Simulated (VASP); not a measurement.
# Na2H2O2F (a cell with a defect) in VASP: single point with r2SCAN

Aim: the single point of Na2H2O2F (a cell with a defect) with r2SCAN.

All numbers are computed with VASP 6.6.1; they aren't measurements. Logs are shortened: lines on timing, memory, paths and dates and some standing lists are left out, and cuts for length are marked.

### Step 1. The structure

The cell holds a defect, 7 atoms: a = 3.494 Å, b = 3.553 Å, c = 6.159 Å, α = 92.59°, β = 80.06°, γ = 87.20°.

The cell was built by a generator and needn't be a form met in nature.

### Step 2. Single point, r2SCAN

POSCAR reads:

```
Na2H2O2F
1.0
    3.4920680000      0.0848380000     -0.0979570000
    0.0846900000      3.5508580000     -0.1018100000
    1.2359810000     -0.1355470000      6.0324770000
O Na H F
2 2 2 1
Direct
    0.9193580000      0.2363890000      0.2275350000
    0.0859930000      0.7726040000      0.7756470000
    0.4658520000      0.2297590000      0.8162850000
    0.4887640000      0.7680620000      0.1759800000
    0.6746610000      0.2464860000      0.3777820000
    0.3433980000      0.7528360000      0.5856260000
    0.1503350000      0.1884320000      0.4808760000
```

INCAR.step1 reads:

```
PREC = Accurate ; ENCUT = 520
ISMEAR = -5 ; SIGMA = 0.1
LREAL = False ; LASPH = True
NELM = 60 ; NBANDS = 26
NELECT = 36.0 ; GGA = PE
ALGO = Normal ; EDIFF = 1E-4
LWAVE = True ; LCHARG = False
```

INCAR.step2 reads:

```
PREC = Accurate ; ENCUT = 520
EDIFF = 1E-6 ; ISMEAR = -1
SIGMA = 0.1 ; LREAL = False
LASPH = True ; NELM = 60
ALGO = Normal ; ISIF = 2
LWAVE = False ; LCHARG = False
METAGGA = R2SCAN ; LMIXTAU = True
LORBIT = 11 ; NBANDS = 26
NELECT = 36.0 ; ISTART = 1
```

KPOINTS reads:

```
Automatic mesh
0
Gamma
  5 5 3
  0 0.5 0.5
```

Potentials or basis: VASP PAW PBE potentials, release 64 (O, Na_pv, H, F).

Command:

```
$ cat potpaw_PBE.64/O/POTCAR potpaw_PBE.64/Na_pv/POTCAR potpaw_PBE.64/H/POTCAR potpaw_PBE.64/F/POTCAR > POTCAR
$ cp INCAR.step1 INCAR
$ mpirun -np 1 vasp_std > vasp.out
$ cp INCAR.step2 INCAR
$ mpirun -np 1 vasp_std > vasp.out
```

OUTCAR:

```text
PREC = Accurate
   ENCUT = 520
   EDIFF = 1E-6
   ISMEAR = -1
   LREAL = False
   LASPH = True
   NELM = 60
   ISIF = 2
   METAGGA = R2SCAN
   LORBIT = 11
   NELECT = 36.0
   ISTART = 1

 ion  position               nearest neighbor table
   1  0.919  0.236  0.228-   5 1.14   7 1.89   4 2.34
   2  0.086  0.773  0.776-   6 1.34   3 2.18   3 2.34
   3  0.466  0.230  0.816-   2 2.18   2 2.34
   4  0.489  0.768  0.176-   1 2.34
   5  0.675  0.246  0.378-   1 1.14
   6  0.343  0.753  0.586-   2 1.34
   7  0.150  0.188  0.481-   1 1.89

  LATTYP: Found a triclinic cell.
 ALAT       =     4.8604047487
 B/A-ratio  =     0.7310762834
 C/A-ratio  =     1.5611570604
 COS(alpha) =     0.0142360970
 COS(beta)  =     0.4422140266
 COS(gamma) =     0.6959319496

  Lattice vectors:

 A1 = (  -3.4073780000,   3.4660200000,  -0.0038530000)
 A2 = (   0.0846900000,   3.5508580000,  -0.1018100000)
 A3 = (  -4.7280490000,   0.0507090000,  -5.9345200000)

Analysis of symmetry for initial positions (statically):
=====================================================================
 Subroutine PRICEL returns:
 Original cell was already a primitive cell.

 Routine SETGRP: Setting up the symmetry group for a
 triclinic supercell.

 Subroutine GETGRP returns: Found  1 space group operations
 (whereof  1 operations were pure point group operations)
 out of a pool of  2 trial point group operations.

The static configuration has the point symmetry C_1 .

Analysis of symmetry for dynamics (positions and initial velocities):
=====================================================================
 Subroutine PRICEL returns:
 Original cell was already a primitive cell.

 Routine SETGRP: Setting up the symmetry group for a
 triclinic supercell.

 Subroutine GETGRP returns: Found  1 space group operations
 (whereof  1 operations were pure point group operations)
 out of a pool of  2 trial point group operations.

The dynamic configuration has the point symmetry C_1 .

 Subroutine INISYM returns: Found  1 space group operations
 (whereof  1 operations are pure point group operations),
 and found     1 'primitive' translations

----------------------------------------------------------------------------------------

                                     Primitive cell

  volume of cell :      75.1306

  direct lattice vectors                    reciprocal lattice vectors
     3.492068000  0.084838000 -0.097957000     0.284926243 -0.008474923 -0.058568342
     0.084690000  3.550858000 -0.101810000    -0.006635189  0.282000985  0.007695903
     1.235981000 -0.135547000  6.032477000     0.004514728  0.004621707  0.164948220

  length of vectors
     3.494471631  3.553326640  6.159285736     0.291006940  0.282183997  0.165074705

  position of ions in fractional coordinates (direct lattice)
     0.919358000  0.236389000  0.227535000
     0.085993000  0.772604000  0.775647000
     0.465852000  0.229759000  0.816285000
     0.488764000  0.768062000  0.175980000
     0.674661000  0.246486000  0.377782000
     0.343398000  0.752836000  0.585626000
     0.150335000  0.188432000  0.480876000

  ion indices of the primitive-cell ions
   primitive index   ion index
                 1           1
                 2           2
                 3           3
                 4           4
                 5           5
                 6           6
                 7           7

----------------------------------------------------------------------------------------

 KPOINTS: Automatic mesh

Automatic generation of k-mesh.
 Grid dimensions read from file:
 generate k-points for:    5    5    3

 Generating k-lattice:

  Cartesian coordinates                     Fractional coordinates (reciprocal lattice)
     0.056985249 -0.001694985 -0.011713668     0.200000000  0.000000000  0.000000000
    -0.001327038  0.056400197  0.001539181     0.000000000  0.200000000  0.000000000
     0.001504909  0.001540569  0.054982740     0.000000000  0.000000000  0.333333333

  Length of vectors
     0.058201388  0.056436799  0.055024902

  Shift w.r.t. Gamma in fractional coordinates (k-lattice)
     0.000000000  0.500000000  0.500000000

 Subroutine IBZKPT returns following result:
 ===========================================

 Found     38 irreducible k-points:

 Following reciprocal coordinates:
            Coordinates               Weight
 -0.000000  0.100000  0.166667      2.000000
  0.200000  0.100000  0.166667      2.000000
  0.400000  0.100000  0.166667      2.000000
 -0.400000  0.100000  0.166667      2.000000
 -0.200000  0.100000  0.166667      2.000000
 -0.000000  0.300000  0.166667      2.000000
[... 16 lines left out ...]
  0.400000 -0.100000  0.166667      2.000000
 -0.400000 -0.100000  0.166667      2.000000
 [... further k-points ...]
   k-points           NKPTS =     38   k-points in BZ     NKDIM =     38   number of bands    NBANDS=     26
   number of dos      NEDOS =    301   number of ions     NIONS =      7
   total plane-waves  NPLWV =  37632
   dimension x,y,z NGX =    28 NGY =   28 NGZ =   48
   dimension x,y,z NGXF=    56 NGYF=   56 NGZF=   96
   ions per type =               2   2   2   1
   NGX,Y,Z   is equivalent  to a cutoff of  13.32, 13.10, 12.96 a.u.
   NGXF,Y,Z  is equivalent  to a cutoff of  26.64, 26.20, 25.91 a.u.
 SYSTEM =  unknown system
   PREC   = accura    normal or accurate (medium, high low for compatibility)
   ISTART =      1    job   : 0-new  1-cont  2-samecut
   ICHARG =      0    charge: 1-file 2-atom 10-const
   ISPIN  =      1    spin polarized calculation?
   LNONCOLLINEAR =      F non collinear calculations
   LSORBIT =      F    spin-orbit coupling
   LASPH  =      T    aspherical Exc in radial PAW
   ENCUT  =  520.0 eV  38.22 Ry    6.18 a.u.   6.50  6.61 11.45*2*pi/ulx,y,z
   NELM   =     60;   NELMIN=  2; NELMDL=  0     # of ELM steps
   EDIFF  = 0.1E-05   stopping-criterion for ELM
   LREAL  =      F    real-space projection
   EDIFFG = 0.1E-04   stopping-criterion for IOM
   NSW    =      0    number of steps for IOM
   IBRION =     -1    ionic relax: 0-MD 1-quasi-New 2-CG
   NFREE  =      0    steps in history (QN), initial steepest desc. (CG)
   ISIF   =      2    stress and relaxation
   ISYM   =      2    0-nonsym 1-usesym 2-fastsym
   POTIM  = 0.5000    time-step for ionic-motion
   TEBEG  =    0.0;   TEEND  =   0.0 temperature during run
   PSTRESS=    0.0 pullay stress
   NELECT =      36.0000    total number of electrons
   NUPDOWN=      -1.0000    fix difference up-down
   EMIN   =  10.00;   EMAX   =-10.00  energy-range for DOS
   EFERMI =   0.00;   METHOD = LEGACY
   ISMEAR =    -1;   SIGMA  =   0.10  broadening in eV -4-tet -1-fermi 0-gaus
   EFERMI_NEDOS =   21; number of points for ismear=-14 and -15
   IALGO  =     38    algorithm
   IMIX   =      4    mixing-type and parameters
     AMIX     =   0.40;   BMIX     =  1.00
     AMIX_MAG =   1.60;   BMIX_MAG =  1.00
  volume/ion in A,a.u.               =      10.73        72.43
  Fermi-wavevector in a.u.,A,eV,Ry     =   1.281062  2.420856 22.328788  1.641120
  Thomas-Fermi vector in A             =   2.413454
   LORBIT       =     11    0 simple, 1 ext, 2 COOP (PROOUT), +10 PAW based schemes
   METAGGA = R2SCAN    functional components
   LHFCALC =     F    Hartree Fock is set to
   AEXX    =    0.0000 exact exchange contribution
   IVDW    =     0    specifies the selected vdW correction
   LEPSILON=     F    determine dielectric tensor
   LRPA    =     F    only Hartree local field effects (RPA)
 non-spin polarized calculation
  energy-cutoff  :      520.00
  volume of cell :       75.13
 maximum number of plane-waves:      2037
 NGX is ok and might be reduce to    28
   NGX = 13   NGY = 13   NGZ = 23

 number of electron      35.9999997 magnetization

 Free energy of the ion-electron system (eV)
  ---------------------------------------------------
  ext. energy  EPLUGINS =         0.00000000
  ---------------------------------------------------
  free energy    TOTEN  =       -33.94341249 eV

  energy without entropy =      -33.94215369  energy(sigma->0) =      -33.94278309

 E-fermi :   1.8213     XC(G=0):  -9.7577

 val. band max:        1.2480952068   @ k =  -0.0000   0.5000   0.5000
 cond. band min:       2.2817120864   @ k =   0.0000  -0.1000   0.1667
 fundamental gap:      1.0336168796
 Fermi energy:         1.8213078282

 k-point     1 :      -0.0000    0.1000    0.1667
  band No.  band energies     occupation
      1     -24.2289      2.00000
      2     -24.0876      2.00000
      3     -24.0167      2.00000
      4     -23.8291      2.00000
      5     -23.7181      2.00000
      6     -23.6430      2.00000
[... 18 lines left out ...]
     25      12.6579      0.00000
     26      13.5131      0.00000

 k-point     2 :       0.2000    0.1000    0.1667
  band No.  band energies     occupation
      1     -24.2256      2.00000
      2     -24.0862      2.00000
      3     -24.0325      2.00000
      4     -23.8237      2.00000
      5     -23.7169      2.00000
      6     -23.6617      2.00000
[... 18 lines left out ...]
     25      12.3709      0.00000
     26      13.3508      0.00000

 k-point     3 :       0.4000    0.1000    0.1667
  band No.  band energies     occupation
      1     -24.2201      2.00000
      2     -24.0882      2.00000
      3     -24.0583      2.00000
      4     -23.8161      2.00000
      5     -23.7195      2.00000
      6     -23.6881      2.00000
[... 572 lines left out ...]
 k-point    23 :       0.4000   -0.1000    0.1667
  band No.  band energies     occupation
      1     -24.2203      2.00000
      2     -24.0865      2.00000
      3     -24.0645      2.00000
      4     -23.8139      2.00000
      5     -23.7182      2.00000
      6     -23.6900      2.00000
[... 18 lines left out ...]
     25      12.3949      0.00000
     26      13.2460      0.00000

 k-point    24 :      -0.4000   -0.1000    0.1667
  band No.  band energies     occupation
      1     -24.2210      2.00000
      2     -24.0879      2.00000
      3     -24.0603      2.00000
      4     -23.8142      2.00000
      5     -23.7181      2.00000
      6     -23.6883      2.00000
[... 18 lines left out ...]
     25      12.5713      0.00000
     26      13.0798      0.00000

 [... further k-points ...]
[... 5 lines left out ...]
  --------------------------------------------------------------------------------------
  -------------------------------------------------------------------------------------
  Total       -1.1044529      7.2941022      7.3736485      0.4224688     -2.1147728     13.2704465
  in kB      -23.5527242    155.5484837    157.2448284      9.0092483    -45.0980385    282.9954620
  external PRESSURE =      96.4135293 kB  Pullay stress =       0.0000000 kB

 VOLUME and BASIS-vectors are now :
 -----------------------------------------------------------------------------
  energy-cutoff  :      520.00
  volume of cell :       75.13
      direct lattice vectors                 reciprocal lattice vectors
     3.492068000  0.084838000 -0.097957000     0.284926243 -0.008474923 -0.058568342
     0.084690000  3.550858000 -0.101810000    -0.006635189  0.282000985  0.007695903
     1.235981000 -0.135547000  6.032477000     0.004514728  0.004621707  0.164948220

 POSITION                                       TOTAL-FORCE (eV/Angst)
 -----------------------------------------------------------------------------------
      3.51171      0.88654      1.25848        -7.003228      0.915178     -2.143065
      1.32441      2.64557      4.59199         2.818204     -1.170089     -2.046004
      2.65516      0.74472      4.85520         0.255031      0.341592     -0.620631
      1.98935      2.74489      0.93552        -0.353866     -0.019128      0.448924
      2.84377      0.88127      2.18778         2.594815      0.027403     -3.791965
      1.98675      2.62297      3.42249        -3.397601      0.342974      4.645051
      1.13529      0.61667      2.86696         5.086644     -0.437930      3.507691
 -----------------------------------------------------------------------------------
    total drift:                               -0.033591     -0.008819      0.001492

  FREE ENERGIE OF THE ION-ELECTRON SYSTEM (eV)
  ---------------------------------------------------
  free  energy   TOTEN  =       -33.9434124921 eV

  energy  without entropy=      -33.9421536891  energy(sigma->0) =      -33.94278309

 total charge

# of ion       s       p       d       tot
------------------------------------------
    1        1.576   3.455   0.000   5.031
    2        1.571   3.384   0.000   4.956
    3        0.066   6.001   0.000   6.067
    4        0.060   5.995   0.000   6.055
    5        0.485   0.059   0.000   0.545
    6        0.406   0.023   0.000   0.429
    7        1.762   4.379   0.000   6.141
--------------------------------------------------
tot          5.926  23.297   0.000  29.223
```

Wall time 2.2 min (1 thread of Intel Xeon Platinum 8559C (Emerald Rapids), shared host); peak memory 0.23 GiB.

Results:

```yaml
Free_energy: -33.9434 eV
Largest_force: 7.381 eV/Å
Band_gap_on_the_k_mesh: 1.03 eV, indirect (least direct gap 1.27 eV)
Valence_electrons_inside_the_program's_atomic_spheres: O 5.03, 4.96; Na 6.07, 6.05; H 0.55, 0.43; F 6.14
```

Forces on the atoms (eV/Å):
```
O   -7.003  0.915 -2.143
O    2.818 -1.170 -2.046
Na   0.255  0.342 -0.621
Na  -0.354 -0.019  0.449
H    2.595  0.027 -3.792
H   -3.398  0.343  4.645
F    5.087 -0.438  3.508
```

Caveat: the cell carries a net charge on a neutralising background, which shifts energy and pressure; the cell is charged against a uniform background, so pressure and absolute levels hang on convention; the PAW data sets were made with another functional, which shifts forces and pressure a little. r2SCAN opens gaps a little over a GGA but as a rule still falls short of measured ones.
